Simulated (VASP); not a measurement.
Given:

```
CELL_PARAMETERS angstrom
      0.00000     2.16029     2.16029
      2.16029     0.00000     2.16029
      2.16029     2.16029     0.00000
ATOMIC_POSITIONS crystal
  Nb 0.00000 0.00000 0.00000
  N  0.50000 0.50000 0.50000
```

Calculation: r2SCAN meta-GGA, VASP's PBE PAW potentials (set 64) (plane waves; VASP 6.6.1). Numerical set-up: 520 eV cut-off, 14×14×14 Γ-centred mesh, first-order Methfessel-Paxton smearing of 0.10 eV, potentials Nb_sv N.

Problem. Give the stress tensor in GPa (positive for a compressed cell).

Solution. 
```
23.04   0.00   0.00
 0.00  23.04   0.00
 0.00   0.00  23.04
```
The pressure is its mean diagonal, 23.04 GPa.

The compound is NbN in the rock salt structure, the cubic δ form, which competes with hexagonal ones. This cell is one point of a volume scan, at 0.94 of the reference volume. VASP warned that the highest band is occupied, so more bands are needed.
